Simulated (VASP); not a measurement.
Method: PBEsol GGA, VASP's PBE PAW potentials (set 64) (plane waves; VASP).

The input files of a VASP run:

**POSCAR**
```
MnGe2
1
    0.0000000000     2.8763451273     2.8763451273
    2.8763451273     0.0000000000     2.8763451273
    2.8763451273     2.8763451273    -0.0000000000
Mn Ge
1 2
Direct
  0.0000000000   0.0000000000   0.0000000000
  0.2500000000   0.2500000000   0.2500000000
  0.7500000000   0.7500000000   0.7500000000
```

### INCAR
```
ALGO=Normal
EDIFF=1E-7
ENCUT=400
GGA=PS
ICHARG=11
ISMEAR=0
ISPIN=2
LASPH=.True.
LCHARG=.False.
LMAXMIX=4
LORBIT=11
LREAL=.False.
LWAVE=.False.
MAGMOM=2.2 2*-0.0
NELM=100
PREC=Accurate
SIGMA=0.05
SYSTEM=MnGe2
```

KPOINTS:
```
k-points along high-symmetry lines
15
Line-mode
Reciprocal
  0.000000   0.000000   0.000000 ! GAMMA
  0.500000   0.000000   0.500000 ! X

  0.500000   0.000000   0.500000 ! X
  0.625000   0.250000   0.625000 ! U

  0.375000   0.375000   0.750000 ! K
  0.000000   0.000000   0.000000 ! GAMMA

  0.000000   0.000000   0.000000 ! GAMMA
  0.500000   0.500000   0.500000 ! L

  0.500000   0.500000   0.500000 ! L
  0.500000   0.250000   0.750000 ! W

  0.500000   0.250000   0.750000 ! W
  0.500000   0.000000   0.500000 ! X
```

POTCAR, in this order: Mn_pv Ge_d (PBE.64 set). Program: vasp_std. Read from the step before: CHGCAR.

The resulting files:

**OSZICAR**
```
       N       E                     dE             d eps       ncg     rms          rms(c)
DAV:   1     0.292053644142E+03    0.29205E+03   -0.19493E+04 11294   0.378E+03
DAV:   2     0.174420966427E+02   -0.27461E+03   -0.27020E+03  9064   0.611E+02
DAV:   3    -0.182852793729E+02   -0.35727E+02   -0.35297E+02  9716   0.174E+02
DAV:   4    -0.194958553627E+02   -0.12106E+01   -0.12039E+01 10305   0.357E+01
DAV:   5    -0.195233573098E+02   -0.27502E-01   -0.27497E-01 10763   0.568E+00
DAV:   6    -0.195242246859E+02   -0.86738E-03   -0.86735E-03 10729   0.878E-01
DAV:   7    -0.195242722012E+02   -0.47515E-04   -0.47516E-04 12586   0.186E-01
DAV:   8    -0.195242730292E+02   -0.82800E-06   -0.82784E-06 10619   0.182E-02
DAV:   9    -0.195242730679E+02   -0.38728E-07   -0.38909E-07  7399   0.322E-03
   1 F= -.19524273E+02 E0= -.19522848E+02  d E =-.285106E-02  mag=     2.2448
```

### OUTCAR
```



 magnetization (x)

# of ion       s       p       d       tot
------------------------------------------
    1        0.029   0.031   1.858   1.917
    2       -0.014  -0.064   0.008  -0.070
    3       -0.014  -0.064   0.008  -0.070
--------------------------------------------------
tot          0.001  -0.098   1.874   1.777
```
(Selected blocks of OUTCAR.)

**OUTCAR**
```
 val. band max:        7.6108106419   @ k =   0.1429   0.1429   0.1429

 cond. band min:       7.6166592957   @ k =   0.1339   0.1339   0.2679



 spin component 1

 k-point     1 :       0.0000    0.0000    0.0000
  band No.  band energies     occupation
      1     -41.0911      1.00000
      2     -41.0911      1.00000
      3     -41.0911      1.00000
      4     -16.9208      1.00000
      5     -16.9208      1.00000
      6     -16.8706      1.00000
      7     -16.8706      1.00000
      8     -16.8706      1.00000
      9     -16.7852      1.00000
     10     -16.7852      1.00000
     11     -16.7852      1.00000
     12     -16.7113      1.00000
     13     -16.7113      1.00000
     14      -5.2412      1.00000
     15       3.6611      1.00000
     16       3.6611      1.00000
     17       3.6611      1.00000
     18       4.7540      1.00000
     19       5.5874      1.00000
     20       5.5874      1.00000
     21      10.5944      0.00000
     22      10.5944      0.00000
     23      10.5945      0.00000
     24      11.3887      0.00000
     25      11.3887      0.00000

 k-point     2 :       0.0357    0.0000    0.0357
  band No.  band energies     occupation
      1     -41.0910      1.00000
      2     -41.0910      1.00000
      3     -41.0910      1.00000
      4     -16.9206      1.00000
      5     -16.9191      1.00000
      6     -16.8708      1.00000
      7     -16.8700      1.00000
      8     -16.8700      1.00000
      9     -16.7854      1.00000
     10     -16.7854      1.00000
     11     -16.7849      1.00000
     12     -16.7130      1.00000
     13     -16.7113      1.00000
     14      -5.2186      1.00000
     15       3.4591      1.00000
     16       3.6626      1.00000
     17       3.6626      1.00000
     18       4.9731      1.00000
     19       5.5696      1.00000
     20       5.5906      1.00000
     21      10.2958      0.00000
     22      10.2958      0.00000
...
```

The density is held fixed in this step, so its total energy and stress have no physical meaning. The Fermi level, occupations and moments printed here come from the k-points of the band path alone, not from a uniform mesh, so they aren't the crystal's true values. The bands are those of a metal: the printed "val. band max" and "cond. band min" are only the levels next to the Fermi level on this path, not the edges of a gap. The moments were started parallel, and other spin orders were not tried in this run.

The structure was generated: MnGe2 was put into the fluorite type (Fm-3m), which need not be its known phase. It was relaxed first, which changed the volume by -8 %.
